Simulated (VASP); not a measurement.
Here is a VASP 6.6.1 calculation.

Contents of INCAR:

```
SYSTEM = CuF
PREC = Accurate
ENCUT = 600
EDIFF = 1E-7
ISMEAR = 0
SIGMA = 0.05
LREAL = .FALSE.
LASPH = .TRUE.
NELM = 60
ALGO = Normal
ISIF = 3
LWAVE = .FALSE.
LCHARG = .FALSE.
METAGGA = SCAN
LMIXTAU = .TRUE.
IBRION = 2
NSW = 60
EDIFFG = -0.02
```

KPOINTS

```
regular mesh
0
G
  11 11 8
  0 0 0
```

The input POSCAR:

```
CuF
1.0
    2.4710065500      0.0000000000      0.0000000000
    0.0000000000      2.4710065500      0.0000000000
    0.0000000000      0.0000000000      3.4165013900
Cu F
1 1
Direct
    0.0000000000      0.0000000000      0.0000000000
    0.5000000000      0.5000000000      0.5000000000
```

Potentials or basis: VASP PAW PBE potentials, release 64 (Cu, F).

Run with:

```console
$ cat potpaw_PBE.64/Cu/POTCAR potpaw_PBE.64/F/POTCAR > POTCAR
$ mpirun -np 1 vasp_std > vasp.out
```

Problem. Predict the relaxed cell.

Solution. a = 2.719 Å, b = 2.719 Å, c = 2.751 Å, α = 90.00°, β = 90.00°, γ = 90.00°.

Problem. Estimate the band gap on the k mesh.

Solution. None (metal or under the smearing width).

Final structure:
```yaml
crystal:
  lattice:
    - [2.71873, 0.00000, 0.00000]
    - [0.00000, 2.71873, 0.00000]
    - [0.00000, 0.00000, 2.75145]
  atoms:
    - { symbol: Cu, position: [0.00000, 0.00000, 0.00000] }
    - { symbol: F, position: [0.50000, 0.50000, 0.50000] }
```

Caveat: the run has no spin polarisation; semilocal functionals often make such compounds metallic where correlation or magnetic order opens a gap, which also shifts bond lengths. With open d or f shells a metallic result of SCAN can be an artefact of self-interaction; +U or a hybrid may open a gap.

The SCAN cell relaxation behind this (2 atoms in its input) needed 9.7 min of wall time on one MPI rank of Intel Xeon Platinum 8559C (Emerald Rapids). The host was shared with other jobs, which can slow a run.
